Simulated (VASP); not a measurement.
# CsRu2 (P4/mmm) in VASP: optical spectrum with PBEsol+D3

Aim: the optical spectrum of CsRu2 with PBEsol+D3.

Everything below comes from runs of VASP 6.6.1. Logs are shortened: lines on timing, memory, paths and dates and some standing lists are left out, and cuts for length are marked.

### Step 1. The undisturbed crystal

It takes space group P4/mmm (No. 123, tetragonal). The conventional cell has a = 4.984 Å, b = 4.984 Å, c = 3.065 Å, α = 90.00°, β = 90.00°, γ = 90.00°. Around Cs (site symmetry 4/mmm) lie 8 Ru at 2.93 Å and 2 Cs at 3.06 Å. Around Ru (site symmetry mmm) lie 4 Cs at 2.93 Å and 2 Ru at 3.06 Å.

The cell was built by a generator and needn't be a form met in nature.

### Step 2. Optical spectrum, PBEsol+D3 (cell strained at random at fixed volume)

INCAR reads:

```
  PREC = Accurate
  ENCUT = 520
  EDIFF = 1E-6
  ISMEAR = -5
  SIGMA = 0.05
  LREAL = False
  LASPH = True
  NELM = 80
  ALGO = Fast
  ISIF = 2
  LWAVE = False
  LCHARG = False
  GGA = PS
  IVDW = 11
  LOPTICS = True
  NBANDS = 50
  NEDOS = 1000
  CSHIFT = 0.1
```

KPOINTS reads:

```
Automatic mesh
0
Gamma
  6 6 9
```

POSCAR reads:

```
CsRu2
1.0
    4.9498800000      0.0669410000      0.0603680000
    0.0669410000      5.0288030000      0.0362020000
    0.0371190000      0.0222600000      3.0595770000
Cs Ru
1 2
Cartesian
    0.0000000000      0.0000000000      0.0000000000
    2.4934995000      0.0446005000      1.5599725000
    0.0520300000      2.5255315000      1.5478895000
```

Potentials or basis: VASP PAW PBE potentials, release 54 (Cs_sv, Ru_pv).

Launch:

```
> cat potpaw_PBE.54/Cs_sv/POTCAR potpaw_PBE.54/Ru_pv/POTCAR > POTCAR
> mpirun -np 1 vasp_std > vasp.out
```

OUTCAR:

```text
PREC = Accurate
   ENCUT = 520
   EDIFF = 1E-6
   ISMEAR = -5
   LREAL = False
   LASPH = True
   NELM = 80
   ISIF = 2
   GGA = PS
   IVDW = 11
 IVDW          = 11

 ion  position               nearest neighbor table
   1  0.000  0.000  0.000-   2 2.88   2 2.88   3 2.92   3 2.92   2 2.94   2 2.94   3 2.96   3 2.96

   2  0.500  0.000  0.500-   1 2.88   1 2.88   1 2.94   1 2.94
   3  0.000  0.500  0.500-   1 2.92   1 2.92   1 2.96   1 2.96

  Warning from LATTYP: Got some problem with cell dimensions!
  Tried to take original basis but could not verify dimensions!
  LATTYP: Found a triclinic cell.
 ALAT       =     3.0598831263
 B/A-ratio  =     2.5700938751
 C/A-ratio  =     1.6179378408
 COS(alpha) =     0.0017897827
 COS(beta)  =     0.0244198202
 COS(gamma) =     0.7688235847

  Lattice vectors:

 A1 = (   0.0371190000,   0.0222600000,   3.0595770000)
 A2 = (   0.0072970000,  -4.9842830000,   6.0829520000)
 A3 = (   4.9498800000,   0.0669410000,   0.0603680000)

Analysis of symmetry for initial positions (statically):
=====================================================================
 Subroutine PRICEL returns:
 Original cell was already a primitive cell.

 Routine SETGRP: Setting up the symmetry group for a
 triclinic supercell.

 Subroutine GETGRP returns: Found  2 space group operations
 (whereof  2 operations were pure point group operations)
 out of a pool of  2 trial point group operations.

The static configuration has the point symmetry S_2 .

Analysis of symmetry for dynamics (positions and initial velocities):
=====================================================================
 Subroutine PRICEL returns:
 Original cell was already a primitive cell.

 Routine SETGRP: Setting up the symmetry group for a
 triclinic supercell.

 Subroutine GETGRP returns: Found  2 space group operations
 (whereof  2 operations were pure point group operations)
 out of a pool of  2 trial point group operations.

The dynamic configuration has the point symmetry S_2 .

 Subroutine INISYM returns: Found  2 space group operations
 (whereof  2 operations are pure point group operations),
 and found     1 'primitive' translations

----------------------------------------------------------------------------------------

                                     Primitive cell

[... 93 lines left out ...]
   NELM   =     80;   NELMIN=  2; NELMDL= -5     # of ELM steps
   EDIFF  = 0.1E-05   stopping-criterion for ELM
   LREAL  =      F    real-space projection
   EDIFFG = 0.1E-04   stopping-criterion for IOM
   NSW    =      0    number of steps for IOM
   IBRION =     -1    ionic relax: 0-MD 1-quasi-New 2-CG
   NFREE  =      0    steps in history (QN), initial steepest desc. (CG)
   ISIF   =      2    stress and relaxation
   ISYM   =      2    0-nonsym 1-usesym 2-fastsym
   POTIM  = 0.5000    time-step for ionic-motion
   TEBEG  =    0.0;   TEEND  =   0.0 temperature during run
   PSTRESS=    0.0 pullay stress
   NELECT =      37.0000    total number of electrons
   NUPDOWN=      -1.0000    fix difference up-down
   EMIN   =  10.00;   EMAX   =-10.00  energy-range for DOS
   EFERMI =   0.00;   METHOD = LEGACY
   ISMEAR =    -5;   SIGMA  =   0.05  broadening in eV -4-tet -1-fermi 0-gaus
   EFERMI_NEDOS =   21; number of points for ismear=-14 and -15
   IALGO  =     68    algorithm
   IMIX   =      4    mixing-type and parameters
     AMIX     =   0.40;   BMIX     =  1.00
     AMIX_MAG =   1.60;   BMIX_MAG =  1.00
  volume/ion in A,a.u.               =      25.38       171.25
  Fermi-wavevector in a.u.,A,eV,Ry     =   1.287132  2.432328 22.540908  1.656710
  Thomas-Fermi vector in A             =   2.419165
   LORBIT       =      0    0 simple, 1 ext, 2 COOP (PROOUT), +10 PAW based schemes
   GGA     = PS    functional components
   LHFCALC =     F    Hartree Fock is set to
   AEXX    =    0.0000 exact exchange contribution
   IVDW    =    11    specifies the selected vdW correction
   LEPSILON=     F    determine dielectric tensor
   LRPA    =     F    only Hartree local field effects (RPA)
 non-spin polarized calculation
 RMM-DIIS sequential band-by-band and
 Fermi weights with tetrahedron method with Bloechl corrections
  energy-cutoff  :      520.00
  volume of cell :       76.13
 maximum number of plane-waves:      2066
 NGX is ok and might be reduce to    40
   NGX = 19   NGY = 19   NGZ = 11

 number of electron      36.9999999 magnetization

 Free energy of the ion-electron system (eV)
  ---------------------------------------------------
  ext. energy  EPLUGINS =         0.00000000
  ---------------------------------------------------
  free energy    TOTEN  =       -12.03936017 eV

  energy without entropy =      -12.03936017  energy(sigma->0) =      -12.03936017

 E-fermi :   4.8794     XC(G=0): -10.5329

 val. band max:        4.9604526238   @ k =   0.0000   0.1667   0.4444
 cond. band min:       4.8211387398   @ k =   0.0000   0.5000   0.2222
 fundamental gap:     -0.1393138840
 Fermi energy:         4.8794019115

 k-point     1 :       0.0000    0.0000    0.0000
  band No.  band energies     occupation
      1     -36.8111      2.00000
      2     -36.7861      2.00000
      3     -36.7750      2.00000
      4     -36.7707      2.00000
      5     -36.7474      2.00000
      6     -36.7421      2.00000
[... 781 lines left out ...]
     29      15.9674      0.00000
     30      16.7268      0.00000

 [... further k-points ...]

 [bands above 30 left out]

------------------------ aborting loop because EDIFF is reached ----------------------------------------

 Edisp (eV)   -0.79587

 E8    (eV) :    -0.5566

  FORCE on cell =-STRESS in cart. coord.  units (eV):
  Direction    XX          YY          ZZ          XY          YZ          ZX
  --------------------------------------------------------------------------------------
  -------------------------------------------------------------------------------------
  Total      -5.80970    -6.08901    -3.70670     0.32791    -0.04347    -0.12520
  in kB    -122.26655  -128.14472   -78.00833     6.90090    -0.91484    -2.63478
  external pressure =     -109.47 kB  Pullay stress =        0.00 kB

 VOLUME and BASIS-vectors are now :
 -----------------------------------------------------------------------------
  energy-cutoff  :      520.00
  volume of cell :       76.13
      direct lattice vectors                 reciprocal lattice vectors
     4.949880000  0.066941000  0.060368000     0.202090908 -0.002672626 -0.002432336
     0.066941000  5.028803000  0.036202000    -0.002672626  0.198900240 -0.001414677
     0.037119000  0.022260000  3.059577000    -0.003955798 -0.002300725  0.326907298

 POSITION                                       TOTAL-FORCE (eV/Angst)
 -----------------------------------------------------------------------------------
      0.00000      0.00000      0.00000         0.000000     -0.000000     -0.000000
      2.49350      0.04460      1.55997        -0.000000      0.000000      0.000000
      0.05203      2.52553      1.54789         0.000000     -0.000000     -0.000000
 -----------------------------------------------------------------------------------
    total drift:                               -0.000000     -0.000000     -0.000000

  FREE ENERGIE OF THE ION-ELECTRON SYSTEM (eV)
  ---------------------------------------------------
  free  energy   TOTEN  =       -12.8352308683 eV

  energy  without entropy=      -12.8352308683  energy(sigma->0) =      -12.83523087
```

stdout:

```text
POSCAR found type information on POSCAR CsRu
 POSCAR found :  2 types and       3 ions
 scaLAPACK will be used
 -----------------------------------------------------------------------------
[... 39 lines left out ...]
|     Integration of the imaginary part of the dielectric function by         |
|     means of the tetrahedron method is not supported for metallic           |
|     systems. VASP will skip the calculation of the optical properties.      |
|     Please rerun with ISMEAR > -4.                                          |
|                                                                             |
 -----------------------------------------------------------------------------
```

Wall time 2.9 min (1 thread of Intel Xeon 6975P-C (Granite Rapids), shared host); peak memory 0.54 GiB.

What came out:

| Property | Result |
| --- | --- |
| Free energy | -12.8352 eV |
| Pressure | -10.9 GPa |
| Band gap on the k mesh | none (metal or under the smearing width) |
| Dispersion energy per atom | -0.265 eV |

Stress tensor (GPa, compression positive):
```
-12.23   0.69  -0.26
  0.69 -12.81  -0.09
 -0.26  -0.09  -7.80
```

Caveat: the PAW data sets were made with another functional, which shifts forces and pressure a little; pairwise dispersion overbinds metals, which lowers pressure and volume; tetrahedron occupations give inexact forces and stress in metals.
